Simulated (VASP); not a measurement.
These are PBE GGA, VASP's PBE PAW potentials (set 64) (plane waves; VASP) values and carry that method's errors.

The input files of a VASP run:

**POSCAR**
```
Li2Se
1
    0.0000000000     2.5414106122     2.5414106122
    2.5414106122    -0.0000000000     2.5414106122
    2.5414106122     2.5414106122    -0.0000000000
Li Se
2 1
Direct
  0.2500000000   0.2500000000   0.2500000000
  0.7500000000   0.7500000000   0.7500000000
  0.0000000000   0.0000000000   0.0000000000
```

### KPOINTS
```
Automatic mesh
0
Gamma
8 8 8
0 0 0
```

### INCAR
```
SYSTEM  =  Li2Se
PREC  =  Accurate; ENCUT  =  620; LREAL  =  .FALSE.
LASPH  =  .TRUE.
EDIFF  =  1E-6; NELM  =  100; ALGO  =  Normal
LMAXMIX  =  4
ISMEAR  =  0; SIGMA  =  0.05
GGA  =  PE
IBRION  =  2; NSW  =  40; ISIF  =  3
EDIFFG  =  -0.02; PSTRESS  =  450
LWAVE  =  .FALSE.; LCHARG  =  .FALSE.
```

POTCAR, in this order: Li_sv Se (PBE.64 set). Program: vasp_std.

**Question.** Predict the energy per atom (σ→0, without the PV term) and band gap (on the k-mesh).

**Answer.** 
```json
{
  "energy per atom (σ→0)": "-3.045 eV/atom",
  "band gap (on the k-mesh)": "2.12 eV"
}
```

File OSZICAR:
```
...
DAV:   7    -0.913145244869E+01    0.18642E-01   -0.16996E-01   756   0.232E+00    0.942E-01
DAV:   8    -0.913610142075E+01   -0.46490E-02   -0.18707E-02   696   0.117E+00    0.227E-01
DAV:   9    -0.913604105683E+01    0.60364E-04   -0.44977E-04   836   0.186E-01    0.811E-02
DAV:  10    -0.913611256609E+01   -0.71509E-04   -0.13849E-04   632   0.120E-01    0.189E-02
DAV:  11    -0.913611454625E+01   -0.19802E-05   -0.95974E-06   884   0.333E-02    0.874E-03
DAV:  12    -0.913611684892E+01   -0.23027E-05   -0.10107E-06   566   0.105E-02    0.361E-03
DAV:  13    -0.913611669187E+01    0.15705E-06   -0.16590E-07   346   0.464E-03
   1 F= 0.84425178E-01 E0= 0.84425178E-01  d E =0.844252E-01
```

The compound is Li2Se, kept in the antifluorite structure, which need not be the stable phase at this pressure. It was relaxed first under an external pressure of 45 GPa. F and E0 in the last line of OSZICAR include the PV term; the energies in the lines above don't.
